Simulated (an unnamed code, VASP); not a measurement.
# Li10Br3Cl7: VASP beside the unnamed code

Wanted: the spread between two codes on one cell, functional and k mesh. The structure shown is the end of the unnamed-code relaxation below.

Method: plane waves, with VASP 6.6.1 beside it; single point at PBE, in the unnamed code.

**1. The structure**

The cell holds 160 atoms: 80 Li, 56 Cl and 24 Br. Cell: a = 10.658 Å, b = 10.658 Å, c = 29.769 Å, α = 90.0°, β = 90.0°, γ = 90.0°. It derives from LiCl (rocksalt LiCl). The structure's axis is c.

**2. The unnamed code: relaxation, PBE**

The unnamed code runs on its default PAW (the set named soft_2) files.

This run makes the geometry at which the two programs are then compared.

input.yaml

```yaml
crystal:
  lattice:
    - [10.658, 0.0, 0.0]
    - [0.0, 10.658, 0.0]
    - [0.0, 0.0, 29.7692]
  atoms:
    - { symbol: Li, position: [0.00674, 0.02003, 0.9834] }
    - { symbol: Cl, position: [0.25834, 0.99963, 0.99898] }
    - { symbol: Li, position: [0.02083, 0.24909, 0.09588] }
    - { symbol: Cl, position: [0.23867, 0.27619, 0.10076] }
    - { symbol: Li, position: [0.25039, 0.03522, 0.08222] }
    - { symbol: Cl, position: [0.99313, 0.01537, 0.0979] }
    - { symbol: Li, position: [0.26766, 0.23373, 0.99103] }
    - { symbol: Cl, position: [0.02387, 0.2547, 0.00484] }
    - { symbol: Li, position: [0.01761, 0.98534, 0.18697] }
    - { symbol: Br, position: [0.27092, 0.9876, 0.19592] }
    - { symbol: Li, position: [0.01218, 0.24335, 0.29027] }
    - { symbol: Cl, position: [0.28731, 0.25439, 0.30318] }
    - { symbol: Li, position: [0.29713, 0.9649, 0.29686] }
    - { symbol: Br, position: [0.04362, 0.98843, 0.29195] }
    - { symbol: Li, position: [0.24627, 0.27277, 0.18511] }
    - { symbol: Cl, position: [0.99965, 0.22684, 0.19153] }
    - { symbol: Li, position: [0.02993, 0.52105, 0.00345] }
    - { symbol: Cl, position: [0.26438, 0.508, 0.99306] }
    - { symbol: Li, position: [0.02216, 0.77099, 0.08768] }
    - { symbol: Cl, position: [0.25076, 0.74672, 0.0898] }
    - { symbol: Li, position: [0.28074, 0.51846, 0.10079] }
    - { symbol: Br, position: [0.99919, 0.50342, 0.09749] }
    - { symbol: Li, position: [0.26287, 0.75623, 0.99249] }
    - { symbol: Br, position: [0.99631, 0.76831, 0.00027] }
    - { symbol: Li, position: [0.99471, 0.49843, 0.17747] }
    - { symbol: Cl, position: [0.24228, 0.51759, 0.18853] }
    - { symbol: Li, position: [0.01442, 0.76973, 0.29524] }
    - { symbol: Cl, position: [0.2685, 0.73205, 0.29589] }
    - { symbol: Li, position: [0.26298, 0.50376, 0.27517] }
    - { symbol: Br, position: [0.01278, 0.49149, 0.30136] }
[... 124 atom lines left out ...]
    - { symbol: Li, position: [0.53518, 0.7625, 0.90269] }
    - { symbol: Cl, position: [0.77984, 0.78833, 0.90622] }
    - { symbol: Li, position: [0.78115, 0.50678, 0.92427] }
    - { symbol: Cl, position: [0.53259, 0.51454, 0.91587] }
    - { symbol: Li, position: [0.77576, 0.79143, 0.80766] }
    - { symbol: Cl, position: [0.55361, 0.74266, 0.81397] }
kpoints:
  mp_grid: { grid: [1, 1, 1] }
hamiltonian:
  xc: pbe
scf:
  occupations: { method: fixed }
output:
  forces: true
relax:
  f_tol: 0.05
  max_steps: 163
```

Run with:

```console
> dft run input.yaml --threads 4 --pin off --max-ram 8192MiB --backend cpu --events-out ev --progress --plain --runs-dir out
```

Numbers of over 12 decimals in the logs are rounded to 6 here.

Output:

```text
Engine: dft, aarch64-unknown-linux-gnu
Pseudopotentials: kind: paw
Pseudopotential: Li, paw, valence charge 3, recommended cutoff 420 eV (normal), Li.paw
Pseudopotential: Cl, paw, valence charge 7, recommended cutoff 420 eV (normal), Cl.paw
Pseudopotential: Br, paw, valence charge 7, recommended cutoff 420 eV (normal), Br.paw
Functional definition: PBE
  parameter kappa = 0.804
  parameter beta = 0.066725
  exchange = pbe_x(kappa = kappa, mu = beta*pi^2/3)
  correlation = pbe_c(beta = beta)
Crystal: 160 atoms, lattice volume = 3381.572 Å³
Basis set: ecut = 420 eV, 66063 PW (Γ), exchange–correlation on 144×144×400 points (8 copies of the dense FFT grid, shifted against one another)
Bands: 560, of which v1, the nominal top of the filled ones, is band 400 counted from 1 (399 counted from 0)
Symmetry: 1 space group operations
Space group: P1 (ITA 1), of the structure as read, at distance tolerance 1.5e-4 Å
k-points: 1
Non-local potential: Li, projectors of the file, l = 0: 3, l = 1: 2, l = 2: 1
Non-local potential: Cl, projectors of the file, l = 0: 2, l = 1: 2, l = 2: 2
Non-local potential: Br, projectors of the file, l = 0: 2, l = 1: 2, l = 2: 2
PAW form: soft (Blöchl's): semilocal exchange-correlation on the pseudo side does not see the compensation charge
PAW one-centre angular grid: Li, 110 points (default); XC on 64 Gauss nodes
PAW one-centre angular grid: Cl, 110 points (default); XC on 64 Gauss nodes
PAW one-centre angular grid: Br, 110 points (default); XC on 64 Gauss nodes
Initial density: superposition of atomic densities (neutral atoms: chi_scale 0, normalization atom), corrected by the library's trained network
Initial wavefunctions: pseudopotential atomic-orbital guess
Functional: x = pbe(κ = 0.804, μ = 0.219515), c = pbe(β = 0.066725)
SCF iter   1: F=—  HF=-143889.674884 eV  |F-HF|=—  |Δ(HF+E_count)|=         —  Δρ=4.99e-4  dr2=8.07e-2  ethr=1.77e-3  ⟨swp⟩=5.0  Hψ=1637  notcnv=0  defer=157
preconditioner: auto → Resta (q_TF=auto, 2.146 Å⁻¹)  ε∞=2.7  [insulator: Δε(μ)=4.379 eV  Ē_g=12.272 eV  n_scr=584 (ndim 8)  ℏωp=16.2 eV  f_vac=0.011  ε∞_Penn≈2.7]
SCF iter   2: F=—  HF=-143889.621120 eV  |F-HF|=—  |Δ(HF+E_count)|=   5.38e-2  Δρ=3.30e-4  dr2=1.90e-2  ethr=1.01e-5  ⟨swp⟩=4.0  Hψ=893  notcnv=0  defer=158
SCF iter   3: F=—  HF=-143889.613166 eV  |F-HF|=—  |Δ(HF+E_count)|=   7.95e-3  Δρ=1.65e-4  dr2=2.20e-3  ethr=2.37e-6  ⟨swp⟩=4.0  Hψ=627  notcnv=0  defer=124
automatic band count: iteration 3 solves 526 bands in place of 560: the levels show a gap, and the empty bands left out lie too high to hold charge; the band table lists the bands solved (type scf.n_extra_bands for more)
SCF iter   4: F=—  HF=-143889.612735 eV  |F-HF|=—  |Δ(HF+E_count)|=   4.32e-4  Δρ=6.02e-5  dr2=1.49e-4  ethr=2.76e-7  ⟨swp⟩=2.0  Hψ=768  notcnv=0  defer=124
iter 5 did not close the SCF: its close was put off for the readings that it lacked (scf_convergence_deferred on its scf_iter line)
SCF iter   5: F=-143889.612785 eV  HF=-143889.612785 eV  |F-HF|=5.97e-8  |Δ(HF+E_count)|=   5.02e-5  Δρ=1.27e-5  dr2=1.17e-5  ethr=1.86e-8  ⟨swp⟩=2.0  Hψ=632  notcnv=0  defer=124
SCF iter   6: F=-143889.612789 eV  HF=-143889.612789 eV  |F-HF|=7.31e-8  |Δ(HF+E_count)|=   3.95e-6  Δρ=4.69e-6  dr2=7.48e-7  ethr=1.47e-9  ⟨swp⟩=1.0  Hψ=1201  notcnv=0
SCF 1 converged in 6 iterations: F = -143889.612789 eV  dr2 = 7.48e-7
  greatest PAW one-centre occupation: 1.000 electrons in one spin orbital (limit 2), on the Li atom at site 130 (counted from 0), in its partial waves of l = 0
relax step   1: F+E_penalty+E_count = -143889.61278862 eV  Δ(F+E_penalty+E_count) = +0.000e0 eV  max|allowed force component| = 6.989e-1 eV/Å  Δτ_max = 0.0000 Å  (6 SCF iters, dr2 threshold 6.25e-5 eV, accepted)
Initial density: handed on by an earlier stage of this run
Initial wavefunctions: those handed on with the density
iter 1 solved again at ethr=8.99e-5 eV; its pass at ethr=3.10e-3 eV (dr2=7.19e-1 eV) is discarded
SCF iter   1: F=—  HF=-143893.057983 eV  |F-HF|=—  |Δ(HF+E_count)|=         —  Δρ=5.56e-3  dr2=7.16e-1  ethr=8.99e-5  ⟨swp⟩=2.0  Hψ=1475  notcnv=0  defer=124
automatic band count: iteration 1 solves 526 bands in place of 560: the levels show a gap, and the empty bands left out lie too high to hold charge; the band table lists the bands solved (type scf.n_extra_bands for more)
preconditioner: auto → Resta (q_TF=auto, 2.146 Å⁻¹)  ε∞=2.9  [insulator: Δε(μ)=4.586 eV  Ē_g=11.813 eV  n_scr=584 (ndim 8)  ℏωp=16.2 eV  f_vac=0.010  ε∞_Penn≈2.9]
SCF iter   2: F=—  HF=-143893.129728 eV  |F-HF|=—  |Δ(HF+E_count)|=   7.17e-2  Δρ=2.99e-3  dr2=1.93e-1  ethr=8.95e-5  ⟨swp⟩=3.0  Hψ=651  notcnv=0  defer=124
SCF iter   3: F=—  HF=-143893.185884 eV  |F-HF|=—  |Δ(HF+E_count)|=   5.62e-2  Δρ=3.23e-4  dr2=4.39e-3  ethr=2.41e-5  ⟨swp⟩=4.0  Hψ=811  notcnv=0  defer=124
[...]
- { symbol: Li, position: [0.768538, 0.779692, 0.00505742] }
    - { symbol: Cl, position: [0.525727, 0.761729, 1.008667] }
    - { symbol: Li, position: [0.533384, 0.510197, 0.190242] }
    - { symbol: Cl, position: [0.781085, 0.513835, 0.187398] }
    - { symbol: Li, position: [0.529483, 0.749681, 0.279128] }
    - { symbol: Cl, position: [0.784498, 0.763497, 0.273764] }
    - { symbol: Li, position: [0.771685, 0.530986, 0.280596] }
    - { symbol: Cl, position: [0.528077, 0.512809, 0.275994] }
    - { symbol: Li, position: [0.787825, 0.759932, 0.190766] }
    - { symbol: Br, position: [0.526567, 0.764390, 0.189222] }
    - { symbol: Li, position: [-0.0064275, 0.028324, 0.380077] }
    - { symbol: Cl, position: [0.319727, 1.006667, 0.374605] }
    - { symbol: Li, position: [-0.034437, 0.233718, 0.462664] }
    - { symbol: Cl, position: [0.312183, 0.268502, 0.458614] }
    - { symbol: Li, position: [0.287006, 0.048632, 0.453854] }
    - { symbol: Cl, position: [0.063981, 0.025502, 0.462244] }
    - { symbol: Li, position: [0.318662, 0.291863, 0.374610] }
    - { symbol: Cl, position: [-0.010044, 0.266708, 0.382871] }
    - { symbol: Li, position: [0.00431464, 1.015277, 0.616520] }
    - { symbol: Cl, position: [0.237684, 0.018887, 0.610146] }
    - { symbol: Li, position: [0.299730, 0.230264, 0.623836] }
    - { symbol: Br, position: [0.233548, 0.228502, 0.710528] }
    - { symbol: Li, position: [0.252902, 0.981326, 0.691978] }
    - { symbol: Br, position: [-0.014585, -0.058211, 0.697741] }
    - { symbol: Li, position: [0.732551, 0.264658, 0.575941] }
    - { symbol: Br, position: [-0.042382, 0.253049, 0.611188] }
    - { symbol: Li, position: [0.024179, 0.00472798, 0.835763] }
    - { symbol: Br, position: [0.266412, 0.030897, 0.825098] }
    - { symbol: Li, position: [0.00444736, 0.282414, 0.905011] }
    - { symbol: Cl, position: [0.284639, 0.282467, 0.924387] }
    - { symbol: Li, position: [0.271018, 0.059570, 0.914172] }
    - { symbol: Cl, position: [0.026909, 0.045441, 0.917399] }
    - { symbol: Li, position: [0.288772, 0.266384, 0.798577] }
    - { symbol: Cl, position: [0.00798481, 0.294322, 0.824014] }
    - { symbol: Li, position: [0.025830, 0.505539, 0.366582] }
    - { symbol: Cl, position: [0.254694, 0.512931, 0.381326] }
    - { symbol: Li, position: [0.035245, 0.803779, 0.465455] }
    - { symbol: Cl, position: [0.225291, 0.693050, 0.494061] }
    - { symbol: Li, position: [0.217734, 0.480237, 0.462391] }
    - { symbol: Cl, position: [-0.00262549, 0.441971, 0.491706] }
    - { symbol: Li, position: [0.290534, 0.756244, 0.361431] }
    - { symbol: Br, position: [0.040023, 0.767634, 0.378136] }
    - { symbol: Li, position: [0.053752, 0.437265, 0.570123] }
    - { symbol: Cl, position: [0.279164, 0.429394, 0.583610] }
    - { symbol: Li, position: [1.068266, 0.717367, 0.686594] }
    - { symbol: Cl, position: [0.287973, 0.749679, 0.703209] }
    - { symbol: Li, position: [0.276809, 0.528888, 0.728630] }
    - { symbol: Cl, position: [0.046525, 0.520317, 0.723580] }
[...]
- { symbol: Br, position: [0.024407, 0.662122, 0.603509] }
[...]
- { symbol: Cl, position: [0.301197, 0.507239, 0.808324] }
[...]
- { symbol: Cl, position: [0.280569, 0.741937, 0.919641] }
[...]
- { symbol: Cl, position: [0.025920, 0.505720, 0.925735] }
[...]
- { symbol: Br, position: [0.037215, 0.752122, 0.829944] }
[...]
- { symbol: Cl, position: [0.763026, -0.00801043, 0.370138] }
[...]
- { symbol: Br, position: [0.733778, 0.196956, 0.490320] }
[...]
- { symbol: Cl, position: [0.475806, 0.951523, 0.497187] }
[...]
- { symbol: Cl, position: [0.550401, 0.295630, 0.375332] }
[...]
- { symbol: Br, position: [0.773165, 0.932710, 0.589917] }
[...]
- { symbol: Br, position: [0.535809, 0.00555481, 0.715415] }
[...]
- { symbol: Br, position: [0.781349, 0.017305, 0.826434] }
[...]
- { symbol: Br, position: [0.524658, 0.026270, 0.920756] }
[...]
- { symbol: Br, position: [0.550066, 0.539709, 0.467271] }
[...]
- { symbol: Cl, position: [0.525538, 0.748844, 0.363433] }
    - { symbol: Li, position: [0.501458, 0.431838, 0.605663] }
    - { symbol: Cl, position: [0.707050, 0.495680, 0.575320] }
    - { symbol: Li, position: [0.484430, 0.700686, 0.669430] }
    - { symbol: Cl, position: [0.709128, 0.703519, 0.682351] }
    - { symbol: Li, position: [0.703293, 0.508399, 0.721742] }
    - { symbol: Cl, position: [0.486192, 0.468412, 0.689780] }
    - { symbol: Li, position: [0.785094, 0.689923, 0.607667] }
    - { symbol: Cl, position: [0.447551, 0.740899, 0.589573] }
    - { symbol: Li, position: [0.517444, 0.482903, 0.832169] }
    - { symbol: Br, position: [0.748094, 0.539226, 0.807040] }
    - { symbol: Li, position: [0.519125, 0.763312, 0.915319] }
    - { symbol: Cl, position: [0.771481, 0.749607, 0.919456] }
    - { symbol: Li, position: [0.765023, 0.514756, 0.928870] }
    - { symbol: Cl, position: [0.529362, 0.507586, 0.914209] }
    - { symbol: Li, position: [0.745758, 0.771834, 0.838402] }
    - { symbol: Cl, position: [0.514529, 0.782340, 0.831966] }
```

Run time: 12 min. Hardware: 4 threads of Arm Neoverse V2, shared host; peak memory 4.1 GiB.

**3. VASP: single point, PBE**

The same cell, functional and mesh now go to VASP, with its own data sets and cutoff.

Lines of VASP's logs that name or quote its potential files are left out.

INCAR

```
SYSTEM = Li10Br3Cl7
PREC = Accurate
ENCUT = 650
EDIFF = 1E-05
NELM = 100
ISMEAR = 0
SIGMA = 0.01
LREAL = Auto
ALGO = Fast
GGA = PE
NBANDS = 512
LORBIT = 11
LWAVE = .FALSE.
LCHARG = .FALSE.
ISIF = 2
```

POSCAR

```
Li10Br3Cl7
1.0
   10.6580000000      0.0000000000      0.0000000000
    0.0000000000     10.6580000000      0.0000000000
    0.0000000000      0.0000000000     29.7692000000
Li Cl Br
80 56 24
Direct
    0.0272000000      0.0312600000      0.0023000000
    0.0316900000      0.2616700000      0.0961400000
    0.2720600000      0.0196800000      0.0931100000
    0.2709000000      0.2698000000      0.0082100000
    0.0316300000      0.0199100000      0.1837600000
    0.0452600000      0.2620200000      0.2711300000
    0.2919300000      0.0292300000      0.2873500000
    0.2815500000      0.2752200000      0.1793900000
    0.0140300000      0.5045800000      0.0077600000
    0.0377400000      0.7761700000      0.0987700000
    0.2853100000      0.5193100000      0.0969000000
    0.2850300000      0.7697700000      0.0062300000
    0.0301100000      0.5151800000      0.1875500000
    0.0313900000      0.7705700000      0.2759500000
    0.2914600000      0.5171100000      0.2724200000
    0.2737000000      0.7622000000      0.1862800000
    0.5207900000      0.0286700000      0.0081500000
    0.5288900000      0.2739500000      0.0979500000
    0.7858800000      0.0258500000      0.0945200000
    0.7789400000      0.2691200000      0.0080200000
    0.5304100000      0.0243400000      0.1919000000
    0.5236700000      0.2718600000      0.2744700000
    0.7746800000      0.9994800000      0.2855400000
    0.7854200000      0.2761500000      0.1851600000
    0.5270800000      0.5185900000      0.0150700000
    0.5216600000      0.7644700000      0.0956400000
    0.7721900000      0.5117900000      0.0998000000
    0.7685400000      0.7796900000      0.0050600000
    0.5333800000      0.5102000000      0.1902400000
    0.5294800000      0.7496800000      0.2791300000
[... 124 atom lines left out ...]
    0.7731700000      0.9327100000      0.5899200000
    0.5358100000      0.0055500000      0.7154100000
    0.7813500000      0.0173100000      0.8264300000
    0.5246600000      0.0262700000      0.9207600000
    0.5500700000      0.5397100000      0.4672700000
    0.7480900000      0.5392300000      0.8070400000
```

KPOINTS

```
Automatic mesh
0
Gamma
1 1 1
0 0 0
```

The projector-augmented-wave data sets are Li_sv, Cl and Br (PBE family, release 64).

Run with:

```console
> export OMP_NUM_THREADS=5
> mpirun -np 1 vasp_gam
```

Output:

```text
[banner, memory and clock lines left out]
running    1 mpi-ranks, on    1 nodes
[...]
Offloading initialized ...    1 GPUs detected
[...]
LDA part: xc-table for (Slater+PW92), standard interpolation
 POSCAR, INCAR and KPOINTS ok, starting setup
[...]
entering main loop
       N       E                     dE             d eps       ncg     rms          rms(c)
DAV:   1     0.104100403006E+05    0.10410E+05   -0.41512E+05  1024   0.187E+03
DAV:   2     0.109060981193E+04   -0.93194E+04   -0.88390E+04  1336   0.446E+02
DAV:   3    -0.406973803939E+03   -0.14976E+04   -0.14871E+04  1312   0.161E+02
DAV:   4    -0.540541964395E+03   -0.13357E+03   -0.13294E+03  1504   0.524E+01
[...]
RMM:  13    -0.568670871248E+03   -0.20407E-01   -0.12484E-01  1931   0.350E-01    0.131E+00
RMM:  14    -0.568689443857E+03   -0.18573E-01   -0.31721E-01  1839   0.561E-01    0.275E+00
RMM:  15    -0.568715650985E+03   -0.26207E-01   -0.61857E-02  1685   0.310E-01    0.297E+00
WARNING in EDDRMM: call to ZHEGV failed, returncode =   8  4    281
RMM:  16    -0.568718882391E+03   -0.32314E-02   -0.34335E-02  1793   0.234E-01    0.250E+00
RMM:  17    -0.568678354970E+03    0.40527E-01   -0.68449E-02  1769   0.277E-01    0.120E+00
RMM:  18    -0.568672093609E+03    0.62614E-02   -0.16562E-02  1780   0.156E-01    0.986E-01
RMM:  19    -0.568671476127E+03    0.61748E-03   -0.90684E-03  1951   0.103E-01    0.929E-01
[...]
RMM:  25    -0.568665785418E+03   -0.75610E-04   -0.67632E-04  1808   0.281E-02    0.222E-02
RMM:  26    -0.568665827180E+03   -0.41762E-04   -0.33506E-04  1793   0.208E-02    0.405E-03
RMM:  27    -0.568665836504E+03   -0.93241E-05   -0.97736E-05  1343   0.157E-02
   1 F= -.56866584E+03 E0= -.56866584E+03  d E =-.181214E-62
```

Hardware: 1 × NVIDIA H100 80GB HBM3 (shared with other runs) with 1 MPI rank × 5 threads of AMD EPYC 7R13 (Zen 3), shared host.

Parts of OUTCAR (step 3):

```text
  FREE ENERGIE OF THE ION-ELECTRON SYSTEM (eV)
  ---------------------------------------------------
  free  energy   TOTEN  =      -568.6658365041 eV

  energy  without entropy=     -568.6658365041  energy(sigma->0) =     -568.66583650
```

The run ends at a pressure of -1.02 GPa, with forces up to 0.044 eV/Å.

**4. Comparison**

Known differences besides the potentials themselves: fixed occupations in the unnamed code, narrow Gaussian smearing in VASP; the cutoff is 420 eV in the unnamed code and 650 eV in VASP (PREC = Accurate, projectors in real space); VASP leaves aspherical gradient terms in its spheres out (LASPH is not set), the unnamed code keeps them. Total energies have different zeros and are not compared.

Compared:

```csv
quantity,unnamed code,VASP,difference
gap on the k mesh (eV),4.965,4.969,-0.005
```

At this near-relaxed geometry the largest component of a force difference is 10 meV/Å. A gap on the mesh is an upper bound, since the band edges may lie between its points.

**5. Outcome**

- difference in gap on the k mesh (single point, PBE): -0.0047 eV

What this shows: The difference in gap on the k mesh is -0.0047 eV (single point, PBE), within the 0.08 eV picked in this series as the mark of a large difference. How closely two codes agree says nothing of how well the functional describes the real material.

[Lines on the potential files, build, host, timing and source positions are cut from VASP's logs without a mark.]

[Logs are printed without paths, hosts, clocks, repeated set-up lines and the standing remarks that a program may print on its own settings, such as how far it seeks lower states.]

[Hosts, paths, dates, database ids (printed as entryN), source tags and the programs' standing remarks are cut or masked in the printed files.]
